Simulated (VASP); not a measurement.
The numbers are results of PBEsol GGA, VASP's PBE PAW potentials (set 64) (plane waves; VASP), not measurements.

VASP input:

### INCAR
```
SYSTEM  =  Ir
PREC  =  Accurate; ENCUT  =  400; LREAL  =  F
LASPH  =  T
EDIFF  =  1E-6; NELM  =  100; ALGO  =  Normal
LMAXMIX  =  6
ISMEAR  =  1; SIGMA  =  0.1
GGA  =  PS
ISIF  =  2
LWAVE  =  F; LCHARG  =  F
```

**POSCAR**
```
Ir
1
    0.0000000000     1.9482140000     1.8797850000
    1.9601750000     0.0000000000     1.8797850000
    1.9601750000     1.9482140000     0.0000000000
Ir
1
Direct
  0.0000000000   0.0000000000   0.0000000000
```

KPOINTS:
```
K-points
0
gamma
15 15 15
```

POTCAR, in this order: Ir (PBE.64 set). Program: vasp_std.

Unless said otherwise, spin-orbit coupling is left out, though it shifts the bands of the heavy elements here.

**Question.** Predict the energy per atom (σ→0), pressure, band gap (on the k-mesh).

**Answer.** 
```json
{
  "energy per atom (σ→0)": "-945.8 kJ/mol of atoms",
  "band gap (on the k-mesh)": "none (metal, semimetal or under 0.01 eV)",
  "pressure": "-6.89 GPa"
}
```

OSZICAR:
```
...
DAV:   5    -0.104442288363E+02   -0.15414E-04   -0.15413E-04 12272   0.665E-02    0.151E+01
DAV:   6    -0.990407257342E+01    0.54016E+00   -0.11851E+00  9768   0.148E+01    0.593E+00
DAV:   7    -0.980938649996E+01    0.94686E-01   -0.33544E-01 10984   0.727E+00    0.154E+00
DAV:   8    -0.980397531699E+01    0.54112E-02   -0.16636E-03  8808   0.606E-01    0.732E-01
DAV:   9    -0.980210993477E+01    0.18654E-02   -0.12373E-03 10696   0.595E-01    0.184E-02
DAV:  10    -0.980211109361E+01   -0.11588E-05   -0.47201E-06 11296   0.235E-02    0.526E-03
DAV:  11    -0.980211198494E+01   -0.89133E-06   -0.42639E-07  7608   0.582E-03
   1 F= -.98021120E+01 E0= -.98020555E+01  d E =-.169474E-03
```

The compound is Ir in the fcc structure. The cell is strained from cubic to face-centred orthorhombic and was not relaxed at this level. The run is one of a series of settings (GGA = PS against the base run), some of them coarse on purpose.
